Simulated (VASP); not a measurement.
# AlCNCl₂: screened Coulomb integrals of an active space by constrained RPA

AlCNCl₂, molecule in box, 5 atoms in the cell. PBE, constrained RPA for the effective Coulomb interaction; PAW potentials N_GW, C_GW, Al_GW, Cl_GW (PBE set).

Room added around the molecule (Å): 8; Target states: HOMO-1 to LUMO+1; Empty bands asked for: 430; Cutoff of the response function (eV): 80.

## Input

INCAR.step1:
```
  ENCUT = 420
  PREC = Accurate
  ISMEAR = -1
  SIGMA = 0.02
  LASPH = True
  EDIFF = 1E-7
  GGA = PE
  ALGO = Normal
  NELM = 150
  LWAVE = True
  LCHARG = False
```

INCAR.step2, as INCAR.step1 but for:
```
- NELM = 150
+ NELM = 40
+ NELMIN = 12
+ NBANDS = 443
+ LOPTICS = True
```

INCAR.step3:
```
ENCUT    = 420            # plane-wave cutoff, eV
PREC     = Accurate       # precision mode
ISMEAR   = -1             # smearing method
SIGMA    = 0.02           # smearing width, eV
LASPH    = True           # aspherical terms in the spheres
GGA      = PE             # functional
ALGO     = CRPA           # electronic algorithm
NBANDS   = 444            # bands
ENCUTGW  = 80             # cutoff of the response function
PRECFOCK = Fast         
LOCALIZED_BASIS= BLOCH        
LWAVE    = False          # write WAVECAR
LCHARG   = False          # write CHGCAR
NCRPA_BANDS= 12 13 14 15  
NTARGET_STATES= 12 13 14 15   
```

KPOINTS:
```
k-points
0
Gamma
  1 1 1
```

POSCAR:
```
AlCNCl2
1.0
   11.4700000000      0.0000000000      0.0000000000
    0.0000000000     11.7700000000      0.0000000000
    0.0000000000      0.0000000000     10.5900000000
N C Al Cl
1 1 1 2
Direct
    0.6511377500      0.3396728900      0.6224929200
    0.5926111600      0.3970900600      0.5611614700
    0.4957846600      0.4924511500      0.4594051000
    0.3488622500      0.4234282100      0.3775070800
    0.5423932000      0.6603271100      0.4358451400
```

Commands (each step's output is kept before the next begins):
```
cat potpaw_PBE.64/N_GW/POTCAR potpaw_PBE.64/C_GW/POTCAR potpaw_PBE.64/Al_GW/POTCAR potpaw_PBE.64/Cl_GW/POTCAR > POTCAR
cp INCAR.step1 INCAR
mpirun -np 4 vasp_std > vasp.out
cp INCAR.step2 INCAR
mpirun -np 4 vasp_std > vasp.out
cp INCAR.step3 INCAR
mpirun -np 4 vasp_std > vasp.out
```

## Result

- Screened Coulomb integral, mean over all pairs of target states (eV): 5.66
- Bare Coulomb integral, mean over all pairs (eV): 6.66
- Screened exchange between different states, mean (eV): 0.32
- Bare exchange between different states, mean (eV): 0.54

Target levels:

| Band | Energy (eV) | Occupation |
|---|---|---|
| 12 | -8.14 | 1.00 |
| 13 | -7.97 | 1.00 |
| 14 | -2.64 | 0.00 |
| 15 | -1.66 | 0.00 |

Screened density-density integrals (eV):

| Band | 12 | 13 | 14 | 15 |
|---|---|---|---|---|
| 12 | 6.82 | 5.59 | 5.73 | 5.05 |
| 13 | 5.59 | 6.63 | 5.23 | 5.39 |
| 14 | 5.73 | 5.23 | 6.34 | 5.58 |
| 15 | 5.05 | 5.39 | 5.58 | 5.66 |

Screened exchange integrals (eV):

| Band | 12 | 13 | 14 | 15 |
|---|---|---|---|---|
| 12 | 6.82 | 0.84 | 0.16 | 0.13 |
| 13 | 0.84 | 6.63 | 0.04 | 0.12 |
| 14 | 0.16 | 0.04 | 6.34 | 0.64 |
| 15 | 0.13 | 0.12 | 0.64 | 5.66 |

Bare density-density integrals (eV):

| Band | 12 | 13 | 14 | 15 |
|---|---|---|---|---|
| 12 | 8.92 | 6.53 | 6.72 | 5.52 |
| 13 | 6.53 | 8.37 | 5.78 | 6.20 |
| 14 | 6.72 | 5.78 | 7.65 | 6.63 |
| 15 | 5.52 | 6.20 | 6.63 | 6.85 |

Limits: another level lies only 0.12 eV from the targets, so small changes of the settings can swap it in.

VASP 6.6.1 took 115 s on 4 cores (Intel Xeon 6975P-C (Granite Rapids)), a shared host.
